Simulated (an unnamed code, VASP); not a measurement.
# BAs: VASP beside the unnamed code

Wanted: the spread between two codes on one cell, functional and k mesh. The structure shown is the end of the unnamed-code relaxation below.

Program: the unnamed code. Level of theory: plane waves, with VASP 6.6.1 beside it; PBE. Results are calculated unless marked as measured.

## (1) Starting point

The cell holds 2 atoms: 1 B and 1 As. Its edges and angles: a = 3.384 Å, b = 3.384 Å, c = 23.800 Å, α = 90.0°, β = 90.0°, γ = 120.0°. Vacuum lies along c.

## (2) the unnamed code: relaxation, PBE

The unnamed code runs on its PAW soft_1 files.

This run makes the geometry at which the two programs are then compared.

The input, input.yaml:

```yaml
crystal:
  lattice:
    - [3.3844683208, 0.0, 0.0]
    - [-1.6922341604, 2.9310355441, 0.0]
    - [0.0, 0.0, 23.8]
  atoms:
    - { symbol: B, position: [0.3333333333, 0.6666666667, 0.4201680672] }
    - { symbol: As, position: [0.6666666667, 0.3333333333, 0.4201680672] }
  periodic: [true, true, false]
kpoints:
  mp_grid: { grid: [9, 9, 1] }
hamiltonian:
  xc: pbe
  pseudopotentials: { kind: paw, paw: { folder: soft_1 } }
scf:
  occupations: { method: fixed }
output:
  forces: true
  stress: true
  eigenvalues: true
  write_density: true
  write_potential: true
  elf: true
  volumetric_format: npy
relax:
  adjacent_minimum: "off"
  f_tol: 0.001
  max_steps: 60
  cell: { stress_2d_tol: 0.002 }
```

Started as:

```bash
dft run input.yaml --threads 4 --pin off --max-ram 16384MiB --backend cpu --events-out ev --progress --plain --runs-dir out
```

Numbers of over 12 decimals in the logs are rounded to 6 here.

The log of the run:

```text
Engine: dft, aarch64-unknown-linux-gnu
Pseudopotentials: kind: paw
Pseudopotential: B, paw, valence charge 3, recommended cutoff 420 eV (normal), soft_1/B.paw
Pseudopotential: As, paw, valence charge 15, recommended cutoff 420 eV (normal), soft_1/As.paw
Functional definition: PBE
  parameter kappa = 0.804
  parameter beta = 0.066725
  exchange = pbe_x(kappa = kappa, mu = beta*pi^2/3)
  correlation = pbe_c(beta = beta)
Crystal: 2 atoms, lattice volume = 236.096 Å³
Basis set: ecut = 420 eV, 4651 PW (Γ), exchange–correlation on 48×48×320 points (8 copies of the dense FFT grid, shifted against one another)
Bands: 13, of which v1, the nominal top of the filled ones, is band 9 counted from 1 (8 counted from 0)
Symmetry: 12 space group operations
Space group: P-6m2 (ITA 187), of the structure as read, at distance tolerance 6.2e-5 Å
k-points: 12 of 81 (time reversal used)
Non-local potential: B, projectors of the file, l = 0: 2, l = 1: 2, l = 2: 1
Non-local potential: As, projectors of the file, l = 0: 2, l = 1: 2, l = 2: 3, l = 3: 1
PAW form: soft (Blöchl's): semilocal exchange-correlation on the pseudo side does not see the compensation charge
PAW one-centre angular grid: B, 110 points (default); XC on 64 Gauss nodes
PAW one-centre angular grid: As, 590 points (default); XC on 64 Gauss nodes
Initial density: superposition of atomic densities (neutral atoms: chi_scale 0, normalization atom)
Initial wavefunctions: pseudopotential atomic-orbital guess
Functional: x = pbe(κ = 0.804, μ = 0.219515), c = pbe(β = 0.066725)
SCF iter   1: F=—  HF=-5011.992327 eV  |F-HF|=—  |Δ(HF+E_count)|=         —  Δρ=2.64e-2  dr2=2.35e0  ethr=3.10e-3  ⟨swp⟩=6.0  Hψ=919  notcnv=0  defer=20
preconditioner: auto → none  [insulator: Δε(μ)=0.176 eV  Ē_g=11.549 eV  n_scr=12 (ndim 8)  ℏωp=6.8 eV  f_vac=0.792  ε∞_Penn≈1.4]
SCF iter   2: F=—  HF=-5011.459442 eV  |F-HF|=—  |Δ(HF+E_count)|=   5.33e-1  Δρ=1.29e-2  dr2=4.52e-1  ethr=3.10e-3  ⟨swp⟩=4.2  Hψ=411  notcnv=0  defer=21
SCF iter   3: F=—  HF=-5011.352989 eV  |F-HF|=—  |Δ(HF+E_count)|=   1.06e-1  Δρ=5.14e-3  dr2=3.84e-2  ethr=2.51e-3  ⟨swp⟩=2.4  Hψ=272  notcnv=0  defer=24
SCF iter   4: F=—  HF=-5011.348333 eV  |F-HF|=—  |Δ(HF+E_count)|=   4.66e-3  Δρ=1.07e-3  dr2=1.53e-3  ethr=2.13e-4  ⟨swp⟩=3.8  Hψ=301  notcnv=0  defer=24
SCF iter   5: F=—  HF=-5011.348318 eV  |F-HF|=—  |Δ(HF+E_count)|=   1.54e-5  Δρ=1.96e-4  dr2=5.95e-5  ethr=8.49e-6  ⟨swp⟩=3.5  Hψ=355  notcnv=0  defer=23
SCF iter   6: F=—  HF=-5011.348325 eV  |F-HF|=—  |Δ(HF+E_count)|=   7.44e-6  Δρ=3.19e-5  dr2=1.70e-6  ethr=3.30e-7  ⟨swp⟩=2.7  Hψ=262  notcnv=0  defer=22
SCF iter   7: F=—  HF=-5011.348326 eV  |F-HF|=—  |Δ(HF+E_count)|=   1.08e-6  Δρ=9.81e-6  dr2=3.02e-7  ethr=9.42e-9  ⟨swp⟩=3.2  Hψ=288  notcnv=0  defer=22
SCF iter   8: F=-5011.348326 eV  HF=-5011.348326 eV  |F-HF|=4.11e-9  |Δ(HF+E_count)|=   6.20e-8  Δρ=1.54e-6  dr2=7.13e-9  ethr=5.56e-10  ⟨swp⟩=20.4  Hψ=1739  notcnv=0
SCF 1 converged in 8 iterations: F = -5011.348326 eV  dr2 = 7.13e-9
  greatest PAW one-centre occupation: 0.999 electrons in one spin orbital (limit 2), on the As atom at site 1 (counted from 0), in its partial waves of l = 2
relax step   1: F+E_penalty+E_count = -5011.34832618 eV  Δ(F+E_penalty+E_count) = +0.000e0 eV  max|allowed force component| = 5.511e-16 eV/Å  Δτ_max = 0.0000 Å  P = -0.000 N/m  Ω = 236.096 Å³  fix = [c, alpha, beta]  reactions: c +0.000 N/m  (8 SCF iters, dr2 threshold 1.00e-7 eV, accepted)
Initial density: handed on by an earlier stage of this run
Initial wavefunctions: pseudopotential atomic-orbital guess (no wavefunctions were taken with the density)
iter 1 solved again at ethr=8.91e-8 eV; its pass at ethr=3.10e-3 eV (dr2=1.60e-5 eV) is discarded
SCF iter   1: F=—  HF=-5011.348340 eV  |F-HF|=—  |Δ(HF+E_count)|=         —  Δρ=1.75e-6  dr2=8.71e-9  ethr=8.91e-8  ⟨swp⟩=5.6  Hψ=1526  notcnv=0  defer=23
preconditioner: auto → none  [insulator: Δε(μ)=0.755 eV  Ē_g=10.967 eV  n_scr=12 (ndim 8)  ℏωp=6.8 eV  f_vac=0.806  ε∞_Penn≈1.4]
SCF iter   2: F=—  HF=-5011.348326 eV  |F-HF|=—  |Δ(HF+E_count)|=   1.35e-5  Δρ=6.52e-7  dr2=1.33e-9  ethr=4.84e-11  ⟨swp⟩=4.0  Hψ=403  notcnv=0  defer=23
SCF iter   3: F=—  HF=-5011.348326 eV  |F-HF|=—  |Δ(HF+E_count)|=  3.62e-10  Δρ=2.68e-7  dr2=9.96e-11  ethr=7.41e-12  ⟨swp⟩=2.5  Hψ=279  notcnv=0  defer=23
SCF iter   4: F=—  HF=-5011.348326 eV  |F-HF|=—  |Δ(HF+E_count)|=  2.24e-10  Δρ=8.64e-8  dr2=1.86e-11  ethr=5.54e-13 (applied; sched 1.00e-12)  ⟨swp⟩=2.9  Hψ=299  notcnv=0  defer=23
SCF iter   5: F=—  HF=-5011.348326 eV  |F-HF|=—  |Δ(HF+E_count)|=  8.19e-12  Δρ=2.68e-8  dr2=1.19e-12  ethr=1.03e-13 (applied; sched 1.00e-12)  ⟨swp⟩=3.8  Hψ=324  notcnv=0  defer=23
SCF iter   6: F=—  HF=-5011.348326 eV  |F-HF|=—  |Δ(HF+E_count)|=  1.64e-11  Δρ=1.13e-8  dr2=2.71e-13  ethr=6.62e-15 (applied; sched 1.00e-12)  ⟨swp⟩=2.7  Hψ=225  notcnv=0  defer=23
SCF iter   7: F=-5011.348326 eV  HF=-5011.348326 eV  |F-HF|=1.82e-12  |Δ(HF+E_count)|=  4.55e-12  Δρ=1.49e-9  dr2=3.77e-15  ethr=1.00e-12  ⟨swp⟩=15.2  Hψ=1194  notcnv=0
SCF 2 converged in 7 iterations: F = -5011.348326 eV  dr2 = 3.77e-15
relax step   2: F+E_penalty+E_count = -5011.34832619 eV  Δ(F+E_penalty+E_count) = -3.435e-9 eV  max|allowed force component| = 5.511e-16 eV/Å  Δτ_max = 0.0000 Å  P = -0.000 N/m  Ω = 236.096 Å³  fix = [c, alpha, beta]  reactions: c +0.000 N/m  stress off target by 2.16e-4 N/m on what of the cell is left free  SCF on the basis re-selected at this cell (its energy is not comparable with the rows above)  (7 SCF iters)
basis re-selected at this cell: Δ(F+E_penalty+E_count) = -3.435e-9 eV, ΔP = +0.000 N/m vs the last step (what re-selecting the basis moved, of the pressure what is left beyond the Pulay correction that the steps carried, after the strain that the cell walked since its last selection, with what the two solves' SCF thresholds leave and, on support functions, any second-order correction that the steps lacked; it is no m [...]
SCF converged after 7 iterations
Free energy (F): -5011.348326 eV
Harris-Foulkes:  -5011.348326 eV  (|F-HF|=1.82e-12)
Internal energy: -5011.348326 eV  (E = F + TS)
E sigma→0 (E₀):  -5011.348326 eV
Fermi energy:    -4.908456 eV
--- Per-component energies (eV) ---
  E_band       = -491.883496
  E_kinetic    = 144.127967
  E_local      = -17926.405035  (includes V_loc(G=0)·N_el)
  E_nonlocal   = -384.087627
  E_hartree    = 8950.260611
  E_xc         = -101.646212
  E_vxc        = -110.235848  (∫ρ·V_xc dr)
  E_paw        = -2092.202768  (= ΣΔE_a)
  E_vpaw       = -115.804178  (= ΣTr[D̂ρ^β])
  E_aug_tail   = 0.000001  (compensation charges beyond the density's cutoff)
  E_ewald      = 6398.604736
  E_smearing   = -0.000000  (= −TS)
  E_closure    = -0.000000  (closes the sum)
  Σ components = -5011.348326   (vs F -5011.348326, Δ=0.00e0)
--- Forces (eV/Å), atoms counted from 1 ---
  atom   1  B     -0.00000000    -0.00000000     0.00000000
  atom   2  As    -0.00000000    -0.00000000     0.00000000
  max |Σ_I F_I| component: 1.12e-15 eV/Å
--- 2D stress c σ (N/m, compression-positive) ---
       -0.000216       0.000000       0.000000
       -0.000000      -0.000216       0.000000
        0.000000       0.000000       0.000000
  P = ½ c Tr σ = -0.0002 N/m
--- Band table (eV; the first three rows and the last of 12) ---
  k-point 0: bands = [... 5 lower, -18.7266, -8.8248, -6.4434, -6.4434, -1.3031 (-1.3032°), -1.1161 (-1.1162°), -0.2618, -0.0914]
  k-point 1: bands = [... 5 lower, -18.5566, -8.6319, -7.4924, -6.7965, -1.1074 (-1.1075°), -0.9687 (-0.9688°), -0.0538, 0.4668]
  k-point 2: bands = [... 5 lower, -18.0584, -9.4844, -8.0640, -7.5000, -1.5593, -0.4187 (-0.4189°), 0.2050, 0.6517]
  k-point 11: bands = [... 5 lower, -15.8433, -12.7974, -10.8887, -4.9085, -4.1533, 1.5115, 1.6924, 3.5698]
  ° read free of the cell's end (the report's vacuum.weakly_bound_levels)
--- Relaxed structure (1 steps of the walk, 1 accepted, 1 SCFs on fresh bases) ---
  F+E_penalty+E_count = -5011.34832619 eV   max|allowed force component| = 5.511e-16 eV/Å   (the final SCF, on the basis selected at the relaxed cell)
  cell:  # Å, volume = 236.0959 Å³
    - [3.384468, 0.0, 0.0]
    - [-1.692234, 2.931036, 0.0]
    - [0.0, 0.0, 23.8]
  atoms:
    - { symbol: B, position: [0.333333, 0.666667, 0.420168] }
    - { symbol: As, position: [0.666667, 0.333333, 0.420168] }
```

The job ended after 2.3 s (4 threads of Arm Neoverse V2, shared host; peak memory 0.46 GiB).

In the SCF lines HF is the Harris–Foulkes energy and dr2 the Hartree energy of the density residual, in eV; the loop may stop once dr2 is under the threshold and the program's other checks hold. Hψ counts applications of the Hamiltonian.

## (3) VASP: single point, PBE, pair 1

The same cell, functional and mesh now go to VASP, with its own data sets.

Lines of VASP's logs that name or quote its potential files are left out.

The input, INCAR:

```
SYSTEM = BAs
PREC = Accurate
ENCUT = 420
EDIFF = 1E-06
NELM = 120
ISMEAR = 0
SIGMA = 0.01
LREAL = .FALSE.
ALGO = Normal
GGA = PE
NBANDS = 10
LORBIT = 11
LWAVE = .FALSE.
LCHARG = .FALSE.
ISIF = 2
LDIPOL = .TRUE.
IDIPOL = 3
DIPOL = 0.5 0.5 0.42
LVHAR = .TRUE.
LASPH = .TRUE.
GGA_COMPAT = .FALSE.
EFERMI = MIDGAP
NELMDL = -8
KPAR = 2
```

The input, POSCAR:

```
BAs
1.0
    3.3844683208      0.0000000000      0.0000000000
   -1.6922341604      2.9310355441      0.0000000000
    0.0000000000      0.0000000000     23.8000000000
B As
1 1
Direct
    0.3333333333      0.6666666667      0.4201680672
    0.6666666666      0.3333333334      0.4201680672
```

The input, KPOINTS:

```
Automatic mesh
0
Gamma
9 9 1
0 0 0
```

PAW data sets: B and As (PBE family, release 64).

Started as:

```bash
mpirun -np 2 vasp_std
```

The log of the run:

```text
[banner, memory and clock lines left out]
running    2 mpi-ranks, on    1 nodes
 distrk:  each k-point on    1 cores,    2 groups
 distr:  one band on    1 cores,    1 groups

 POSCAR found type information on POSCAR B As
 POSCAR found :  2 types and       2 ions
 LDA part: xc-table for (Slater+PW92), standard interpolation
 POSCAR, INCAR and KPOINTS ok, starting setup
 FFT: planning ... GRIDC
 FFT: planning ... GRID_SOFT
 FFT: planning ... GRID
 WAVECAR not read
 entering main loop
       N       E                     dE             d eps       ncg     rms          rms(c)
DAV:   1     0.460958063037E+02    0.46096E+02   -0.22498E+03   240   0.437E+02
DAV:   2    -0.773004324408E+01   -0.53826E+02   -0.49320E+02   384   0.865E+01
DAV:   3    -0.112840758601E+02   -0.35540E+01   -0.35521E+01   310   0.327E+01
DAV:   4    -0.113265434313E+02   -0.42468E-01   -0.42463E-01   398   0.394E+00
DAV:   5    -0.113266049757E+02   -0.61544E-04   -0.61539E-04   322   0.152E-01
DAV:   6    -0.113266054191E+02   -0.44343E-06   -0.44330E-06   374   0.118E-02
DAV:   7    -0.113266054272E+02   -0.80918E-08   -0.80831E-08   344   0.115E-03
DAV:   8    -0.113266054276E+02   -0.43428E-09   -0.42966E-09   404   0.131E-04    0.493E+00
DAV:   9    -0.107357062189E+02    0.59090E+00   -0.29180E+00   306   0.600E+00    0.238E+00
DAV:  10    -0.106675683070E+02    0.68138E-01   -0.16694E-01   354   0.200E+00    0.112E+00
DAV:  11    -0.106429112506E+02    0.24657E-01   -0.60146E-02   336   0.114E+00    0.201E-01
DAV:  12    -0.106420166972E+02    0.89455E-03   -0.16697E-03   356   0.196E-01    0.134E-01
DAV:  13    -0.106404690519E+02    0.15476E-02   -0.11457E-03   352   0.165E-01    0.589E-02
DAV:  14    -0.106404127597E+02    0.56292E-04   -0.71832E-05   326   0.393E-02    0.503E-02
DAV:  15    -0.106407294964E+02   -0.31674E-03   -0.82034E-04   286   0.107E-01    0.449E-02
DAV:  16    -0.106410700686E+02   -0.34057E-03   -0.44986E-05   288   0.344E-02    0.122E-02
DAV:  17    -0.106412915678E+02   -0.22150E-03   -0.45302E-05   284   0.275E-02    0.263E-02
DAV:  18    -0.106415268040E+02   -0.23524E-03   -0.38576E-05   294   0.248E-02    0.159E-02
DAV:  19    -0.106415822455E+02   -0.55442E-04   -0.40490E-06   338   0.808E-03    0.980E-03
DAV:  20    -0.106416200309E+02   -0.37785E-04   -0.44324E-06   304   0.797E-03    0.229E-03
DAV:  21    -0.106416310971E+02   -0.11066E-04   -0.35908E-07   332   0.242E-03    0.202E-03
DAV:  22    -0.106416375218E+02   -0.64247E-05   -0.27735E-07   290   0.163E-03    0.424E-04
DAV:  23    -0.106416385283E+02   -0.10065E-05   -0.25418E-08   302   0.619E-04    0.494E-04
DAV:  24    -0.106416387684E+02   -0.24013E-06   -0.41648E-09   296   0.271E-04
   1 F= -.10641639E+02 E0= -.10641639E+02  d E =0.000000E+00
```

(Part 1 of 2 ends here.)

[Lines on the potential files, build, host, timing and source positions are cut from VASP's logs without a mark.]

[Logs are printed without paths, hosts, clocks, repeated set-up lines and the standing remarks that a program may print on its own settings, such as how far it seeks lower states.]

[Hosts, paths, dates, database ids (printed as entryN), source tags and the programs' standing remarks are cut or masked in the printed files.]

[VASP runs that did not converge can be left out without a line of their own.]
